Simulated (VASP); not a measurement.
# WCl2 (R-3m) in VASP: further runs, part 2 of 2

VASP 6.6.1.

## (5) Relaxation of cell and atoms, PBEsol

This run uses another cell than the first one, of 23.32 Å³/atom.

File INCAR:

```
SYSTEM = WCl2
PREC = Accurate
ENCUT = 600
EDIFF = 1E-6
ISMEAR = -1
SIGMA = 0.1
LREAL = .FALSE.
LASPH = .TRUE.
NELM = 100
ALGO = Normal
ISIF = 3
LWAVE = .FALSE.
LCHARG = .FALSE.
GGA = PS
IBRION = 2
NSW = 60
EDIFFG = -0.01
```

File KPOINTS:

```
Automatic mesh
0
G
  6 6 6
  0 0 0
```

File POSCAR:

```
WCl2
1.0
    1.8331950000      3.1751820000      0.0000000000
   -1.8331950000      3.1751820000      0.0000000000
   -1.8331950000      1.0583910000      6.0106440000
W Cl
1 2
Direct
    0.0000000000      0.0000000000      0.0000000000
    0.2500000000      0.5000000000      0.7500000000
    0.7500000000      0.5000000000      0.2500000000
```

Potentials or basis: VASP PAW PBE potentials, release 64 (W_sv, Cl).

Command:

```console
cat potpaw_PBE.64/W_sv/POTCAR potpaw_PBE.64/Cl/POTCAR > POTCAR
mpirun -np 1 vasp_std > vasp.out
```

OUTCAR:

```text
SYSTEM = WCl2
   PREC = Accurate
   ENCUT = 600
   EDIFF = 1E-6
   ISMEAR = -1
   LREAL = .FALSE.
   LASPH = .TRUE.
   NELM = 100
   ISIF = 3
   GGA = PS
   IBRION = 2
   NSW = 60
   EDIFFG = -0.01

 ion  position               nearest neighbor table
   1  0.000  0.000  0.000-   2 2.60   3 2.60   2 2.60   3 2.60   3 2.60   2 2.60
   2  0.250  0.500  0.750-   1 2.60   1 2.60   1 2.60
   3  0.750  0.500  0.250-   1 2.60   1 2.60   1 2.60

  LATTYP: Found a trigonal (rhomboedric) cell.
 ALAT       =     6.3724906208
 COS(alpha) =     0.8344882183

  Lattice vectors:

 A1 = (   1.8331950000,   1.0583910000,   6.0106440000)
 A2 = (  -1.8331950000,   1.0583910000,   6.0106440000)
 A3 = (   0.0000000000,  -2.1167910000,   6.0106440000)

Analysis of symmetry for initial positions (statically):
=====================================================================
 Subroutine PRICEL returns:
 Original cell was already a primitive cell.

 Routine SETGRP: Setting up the symmetry group for a
 trigonal (rhombohedral) supercell.

 Subroutine GETGRP returns: Found 12 space group operations
 (whereof 12 operations were pure point group operations)
 out of a pool of 12 trial point group operations.

The static configuration has the point symmetry D_3d.

Analysis of symmetry for dynamics (positions and initial velocities):
=====================================================================
 Subroutine PRICEL returns:
 Original cell was already a primitive cell.

 Routine SETGRP: Setting up the symmetry group for a
 trigonal (rhombohedral) supercell.

 Subroutine GETGRP returns: Found 12 space group operations
 (whereof 12 operations were pure point group operations)
 out of a pool of 12 trial point group operations.

The dynamic configuration has the point symmetry D_3d.

 Subroutine INISYM returns: Found 12 space group operations
 (whereof 12 operations are pure point group operations),
 and found     1 'primitive' translations

----------------------------------------------------------------------------------------

                                     Primitive cell

  volume of cell :      69.9726

  direct lattice vectors                    reciprocal lattice vectors
     1.833195000  3.175182000  0.000000000     0.272747853  0.157471288  0.055457253
    -1.833195000  3.175182000  0.000000000    -0.272747853  0.157471288 -0.110914270
    -1.833195000  1.058391000  6.010644000     0.000000000  0.000000000  0.166371524

  length of vectors
     3.666385774  3.666385774  6.372490621     0.319787593  0.333902041  0.166371524

  position of ions in fractional coordinates (direct lattice)
     0.000000000  0.000000000  0.000000000
     0.250000000  0.500000000  0.750000000
     0.750000000  0.500000000  0.250000000

  ion indices of the primitive-cell ions
   primitive index   ion index
                 1           1
                 2           2
                 3           3

----------------------------------------------------------------------------------------

 KPOINTS: Automatic mesh

Automatic generation of k-mesh.
 Grid dimensions read from file:
 generate k-points for:    6    6    6

 Generating k-lattice:

  Cartesian coordinates                     Fractional coordinates (reciprocal lattice)
     0.045457975  0.026245215  0.009242876     0.166666667  0.000000000  0.000000000
    -0.045457975  0.026245215 -0.018485712     0.000000000  0.166666667 -0.000000000
     0.000000000  0.000000000  0.027728587     0.000000000  0.000000000  0.166666667

  Length of vectors
     0.053297932  0.055650340  0.027728587

  Shift w.r.t. Gamma in fractional coordinates (k-lattice)
     0.000000000  0.000000000  0.000000000

 Subroutine IBZKPT returns following result:
 ===========================================

 Found     32 irreducible k-points:

 Following reciprocal coordinates:
            Coordinates               Weight
  0.000000  0.000000  0.000000      1.000000
  0.166667  0.000000 -0.000000      6.000000
  0.333333  0.000000  0.000000      6.000000
  0.500000  0.000000  0.000000      3.000000
  0.000000  0.166667  0.000000      6.000000
  0.333333  0.166667  0.000000      6.000000
[... 16 lines left out ...]
 -0.166667  0.500000  0.166667     12.000000
  0.000000 -0.333333  0.166667      6.000000
 [... further k-points ...]
   k-points           NKPTS =     32   k-points in BZ     NKDIM =     32   number of bands    NBANDS=     18
   number of dos      NEDOS =    301   number of ions     NIONS =      3
   total plane-waves  NPLWV =  48600
   dimension x,y,z NGX =    30 NGY =   30 NGZ =   54
   dimension x,y,z NGXF=    60 NGYF=   60 NGZF=  108
   ions per type =               1   2
   NGX,Y,Z   is equivalent  to a cutoff of  13.60, 13.60, 14.09 a.u.
   NGXF,Y,Z  is equivalent  to a cutoff of  27.21, 27.21, 28.18 a.u.
 SYSTEM =  WCl2
   PREC   = accura    normal or accurate (medium, high low for compatibility)
   ISTART =      0    job   : 0-new  1-cont  2-samecut
   ICHARG =      2    charge: 1-file 2-atom 10-const
   ISPIN  =      1    spin polarized calculation?
   LNONCOLLINEAR =      F non collinear calculations
   LSORBIT =      F    spin-orbit coupling
   LASPH  =      T    aspherical Exc in radial PAW
   ENCUT  =  600.0 eV  44.10 Ry    6.64 a.u.   7.32  7.32 12.73*2*pi/ulx,y,z
   NELM   =    100;   NELMIN=  2; NELMDL= -5     # of ELM steps
   EDIFF  = 0.1E-05   stopping-criterion for ELM
   LREAL  =      F    real-space projection
   EDIFFG = -.1E-01   stopping-criterion for IOM
   NSW    =     60    number of steps for IOM
   IBRION =      2    ionic relax: 0-MD 1-quasi-New 2-CG
   NFREE  =      1    steps in history (QN), initial steepest desc. (CG)
   ISIF   =      3    stress and relaxation
   ISYM   =      2    0-nonsym 1-usesym 2-fastsym
   POTIM  = 0.5000    time-step for ionic-motion
   TEBEG  =    0.0;   TEEND  =   0.0 temperature during run
   PSTRESS=    0.0 pullay stress
   NELECT =      28.0000    total number of electrons
   NUPDOWN=      -1.0000    fix difference up-down
   EMIN   =  10.00;   EMAX   =-10.00  energy-range for DOS
   EFERMI =   0.00;   METHOD = LEGACY
   ISMEAR =    -1;   SIGMA  =   0.10  broadening in eV -4-tet -1-fermi 0-gaus
   EFERMI_NEDOS =   21; number of points for ismear=-14 and -15
   IALGO  =     38    algorithm
   IMIX   =      4    mixing-type and parameters
     AMIX     =   0.40;   BMIX     =  1.00
     AMIX_MAG =   1.60;   BMIX_MAG =  1.00
  volume/ion in A,a.u.               =      23.32       157.40
  Fermi-wavevector in a.u.,A,eV,Ry     =   1.206382  2.279731 19.801332  1.455357
  Thomas-Fermi vector in A             =   2.342051
   LORBIT       =      0    0 simple, 1 ext, 2 COOP (PROOUT), +10 PAW based schemes
   GGA     = PS    functional components
   LHFCALC =     F    Hartree Fock is set to
   AEXX    =    0.0000 exact exchange contribution
   IVDW    =     0    specifies the selected vdW correction
   LEPSILON=     F    determine dielectric tensor
   LRPA    =     F    only Hartree local field effects (RPA)
 conjugate gradient relaxation of ions
 non-spin polarized calculation
  energy-cutoff  :      600.00
  volume of cell :       69.97
 maximum number of plane-waves:      2383
 NGX is ok and might be reduce to    30
   NGX = 15   NGY = 15   NGZ = 25

--------------------------------------- Ionic step        1  -------------------------------------------

 number of electron      28.0000001 magnetization

 Free energy of the ion-electron system (eV)
  ---------------------------------------------------
  ext. energy  EPLUGINS =         0.00000000
  ---------------------------------------------------
  free energy    TOTEN  =       -16.99206765 eV

  energy without entropy =      -16.89589615  energy(sigma->0) =      -16.94398190

 E-fermi :   5.4111     XC(G=0):  -9.6789

 val. band max:        5.3505494806   @ k =   0.5000   0.1667  -0.0000
 cond. band min:       5.4871919466   @ k =   0.0000   0.3333   0.0000
 fundamental gap:      0.1366424660
 Fermi energy:         5.4110941262

 k-point     1 :       0.0000    0.0000    0.0000
  band No.  band energies     occupation
      1     -69.4832      2.00000
      2     -33.6622      2.00000
      3     -33.6622      2.00000
      4     -33.6324      2.00000
      5     -12.7555      2.00000
      6     -11.9696      2.00000
[... 599 lines left out ...]
  FREE ENERGIE OF THE ION-ELECTRON SYSTEM (eV)
  ---------------------------------------------------
  free  energy   TOTEN  =       -17.7733732925 eV

  energy  without entropy=      -17.7110244014  energy(sigma->0) =      -17.74219885

[... ionic steps 4 to 17 ...]

--------------------------------------- Ionic step       18  -------------------------------------------

 number of electron      28.0000001 magnetization

------------------------ aborting loop because EDIFF is reached ----------------------------------------
[... 69 lines left out ...]
--------------------------------------- Ionic step       20  -------------------------------------------

 number of electron      28.0000001 magnetization

 Free energy of the ion-electron system (eV)
  ---------------------------------------------------
  ext. energy  EPLUGINS =         0.00000000
  ---------------------------------------------------
  free energy    TOTEN  =       -18.48225060 eV

  energy without entropy =      -18.42905724  energy(sigma->0) =      -18.45565392

 E-fermi :   7.6907     XC(G=0): -10.6636

 val. band max:        7.6496827437   @ k =   0.3333   0.0000   0.3333
 cond. band min:       7.7073055334   @ k =   0.3333   0.0000   0.1667
 fundamental gap:      0.0576227898
 Fermi energy:         7.6906860805

 k-point     1 :       0.0000    0.0000    0.0000
  band No.  band energies     occupation
      1     -67.3829      2.00000
      2     -31.9416      2.00000
      3     -31.2726      2.00000
      4     -31.2725      2.00000
      5     -11.7316      2.00000
      6     -10.9426      2.00000
[... 525 lines left out ...]
  FREE ENERGIE OF THE ION-ELECTRON SYSTEM (eV)
  ---------------------------------------------------
  free  energy   TOTEN  =       -18.4822505952 eV

  energy  without entropy=      -18.4290572438  energy(sigma->0) =      -18.45565392

 reached required accuracy - stopping structural energy minimisation
```

CONTCAR:

```text
WCl2
   1.00000000000000
     1.5342445102046671    2.6573868239983436   -0.0000001856181483
    -1.5342445102046671    2.6573868239983436   -0.0000001856181481
    -1.5342445102046673    0.8857926805094061    6.9389590755839210
  W               Cl
     1     2
Direct
     0.0000000000000000    0.0000000000000000    0.0000000000000000
     0.2501342167197371    0.4997315652189810    0.7504026515007560
     0.7498657832802627    0.5002684347810187    0.2495973484992440

  0.00000000E+00  0.00000000E+00  0.00000000E+00
  0.00000000E+00  0.00000000E+00  0.00000000E+00
  0.00000000E+00  0.00000000E+00  0.00000000E+00
```

It took 9.4 min on 1 thread of Intel Xeon 8481C, shared host; peak memory 0.25 GiB.

What came out:

| Item | Value |
| --- | --- |
| Free energy | -18.4823 eV |
| Relaxed volume | 18.86 Å³/atom |
| Relaxed cell | a = 3.068 Å, b = 3.068 Å, c = 7.162 Å, α = 77.63°, β = 90.00°, γ = 60.00° |
| Space group after relaxing (to 0.1 Å) | R-3m (No. 166) |
| Energy gained by relaxing | 496.7 meV/atom |
| Ionic steps | 20 |
| Pressure after relaxing | 0.0 GPa |
| Largest force after relaxing | 0.005 eV/Å |
| Band gap on the k mesh | zero (bands 14 and 15 overlap by 2.07 eV) |

Forces in eV/Å, atoms in the order of the input:
```
W    0.000  0.000  0.000
Cl   0.000  0.000 -0.005
Cl   0.000  0.000  0.005
```

The path:
| step | energy change (eV) | largest force (eV/Å) | pressure (GPa) | volume (Å³) |
| --- | --- | --- | --- | --- |
| 1 | 0.0000 | 1.1358 | -14.20 | 69.97 |
| 2 | -0.3100 | 3.8028 | 24.06 | 50.95 |
| 3 | -0.7813 | 1.1060 | 0.75 | 57.97 |
| 4 | -1.1305 | 0.9765 | 1.09 | 55.96 |
| 5 | -0.9308 | 0.6488 | 13.96 | 48.76 |
| 6 | -1.4095 | 0.5757 | 1.45 | 53.89 |
| 7 | -1.4198 | 0.0520 | 5.49 | 51.33 |
| 8 | -1.4687 | 0.2609 | 3.03 | 52.60 |
| 9 | -1.4687 | 0.2240 | 3.25 | 52.44 |
| 10 | -1.4357 | 0.6558 | -5.35 | 55.73 |
| 11 | -1.4806 | 0.1000 | 0.04 | 53.53 |
| 12 | -1.4806 | 0.0939 | 0.07 | 53.51 |
| 13 | -1.4806 | 0.0878 | 0.13 | 53.49 |
| 14 | -1.4818 | 0.0816 | 0.15 | 53.61 |
| 15 | -1.4846 | 0.0632 | 0.16 | 53.99 |
| 16 | -1.4883 | 0.0281 | 0.24 | 54.75 |
| 17 | -1.4897 | 0.0417 | 0.55 | 56.26 |
| 18 | -1.4894 | 0.0704 | -0.68 | 57.02 |
| 19 | -1.4901 | 0.0061 | 0.03 | 56.58 |
| 20 | -1.4902 | 0.0054 | 0.02 | 56.58 |

Final structure:
```yaml
crystal:
  lattice:
    - [1.53424, 2.65739, 0.00000]
    - [-1.53424, 2.65739, 0.00000]
    - [-1.53424, 0.88579, 6.93896]
  atoms:
    - { symbol: W, position: [0.00000, 0.00000, 0.00000] }
    - { symbol: Cl, position: [0.25013, 0.49973, 0.75040] }
    - { symbol: Cl, position: [0.74987, 0.50027, 0.24960] }
```

Levels at points of the mesh, in eV from the Fermi level:
| k point | band 10 | band 11 | band 12 | band 13 | band 14 | band 15 | band 16 | band 17 | band 18 |
| --- | --- | --- | --- | --- | --- | --- | --- | --- | --- |
| (0.00, 0.00, 0.00) | -5.18 | -3.71 | -3.71 | -3.34 | -0.99 | -0.99 | 1.01 | 1.01 | 2.17 |
| (0.50, 0.00, 0.00) | -6.06 | -6.04 | -4.80 | -3.72 | 1.08 | 1.51 | 2.40 | 2.41 | 3.33 |
| (0.00, 0.50, 0.00) | -6.18 | -6.01 | -4.86 | -3.82 | 0.88 | 1.61 | 2.40 | 2.78 | 2.88 |
| (0.00, 0.00, 0.50) | -5.17 | -3.73 | -3.73 | -2.83 | -0.98 | -0.98 | 1.02 | 1.02 | 3.09 |

Caveat: the volume moved by over 15 % at a fixed basis, so the end points are rough; the PAW data sets were made with another functional, which shifts forces and pressure a little; spin-orbit coupling is left out, which moves the levels of the heavy elements; this functional lacks dispersion, which binds layers or chains, so the pressure and a relaxed spacing across them are unreliable.

## (6) The runs side by side

```tsv
task	level	potentials or basis	cell	cutoff (eV)	gap on the mesh (eV)	pressure (GPa)	largest force (eV/Å)
single point	LDA	VASP PAW LDA potentials, release 64 (W_sv, Cl)	a = 3.049, b = 3.049, c = 6.720 Å, angles 76.9, 90.0, 60.0°, 3 atoms, atomic positions A	520	none	0.6	0.08
single point	PBEsol	VASP PAW PBE potentials, release 64 (W_sv, Cl)	a = 3.069, b = 3.069, c = 7.148 Å, angles 77.6, 90.0, 60.0°, 3 atoms, atomic positions B	520	none	0.3	0.05
relaxation of cell and atoms	PBEsol	VASP PAW PBE potentials, release 64 (W_sv, Cl)	relaxed from a = 3.666, b = 3.666, c = 6.372 Å, angles 73.3, 90.0, 60.0°, 3 atoms, atomic positions C	600	none	0.0	0.01
```

Alike in all rows: no spin polarisation; k mesh 6 × 6 × 6; smearing fermi-dirac 0.1 eV.

Caveats: some runs use coarse meshes; spin-orbit coupling is left out, which moves the levels of the heavy elements; the PAW data sets were made with another functional, which shifts forces and pressure a little (at least some runs); this functional lacks dispersion, which binds layers or chains, so the pressure and a relaxed spacing across them are unreliable (at least some runs); the volume moved by over 15 % at a fixed basis, so the end points are rough (at least some runs).

Absolute energies hang on the potentials; compare differences alone.

The gap in the log of VASP goes by the Fermi energy; the results here count the filled bands.